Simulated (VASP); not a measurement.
A VASP calculation is set up with these files.

**INCAR**
```
SYSTEM = PbTe
PREC = Accurate
ENCUT = 480
EDIFF = 1E-7
NELM = 100
ALGO = Normal
LREAL = .FALSE.
LASPH = .TRUE.
ISMEAR = 0
SIGMA = 0.05
GGA = PE
LMAXMIX = 4
LWAVE = .FALSE.
LCHARG = .FALSE.
ISIF = 2
```

File POSCAR:
```
PbTe
1
    0.0000000000     3.2818670605     3.2818670605
    3.2818670605     0.0000000000     3.2818670605
    3.2818670605     3.2818670605     0.0000000000
Te Pb
1 1
Direct
  0.4695295397   0.4695295397   0.5304704603
  0.0000000000   0.0000000000   0.0000000000
```

### KPOINTS
```
Automatic mesh
0
Gamma
6 6 6
0 0 0
```

POTCAR, in this order: Te Pb_d (PBE.64 set). Program: vasp_std.

Problem. Write an equivalent input for the unnamed code.

Solution. One equivalent input (not run):
Unnamed-code input:
```yaml
crystal:
  lattice:
    - [0.0000000, 3.2818671, 3.2818671]
    - [3.2818671, 0.0000000, 3.2818671]
    - [3.2818671, 3.2818671, 0.0000000]
  atoms:
    - { symbol: Te, position: [0.4695295, 0.4695295, 0.5304705] }
    - { symbol: Pb, position: [0.0000000, 0.0000000, 0.0000000] }
kpoints:
  mp_grid: { grid: [6, 6, 6] }
hamiltonian:
  xc: pbe
  pseudopotentials: { kind: paw }
scf:
  occupations: { method: gaussian, width: 0.05 }
  max_iter: 100
output: { forces: true, stress: true, eigenvalues: true }
```
The two are equivalent in intent, not identical: each code has its own PAW files, so the cut-off isn't converted (ENCUT is set for VASP's; basis.ecutwfc is left out, and the unnamed code then takes the one that its files recommend); the unnamed code stops its SCF on the density residual and VASP on the energy change (EDIFF).

The compound is PbTe in the rock salt structure. This cell was strained or had an atom moved on purpose.
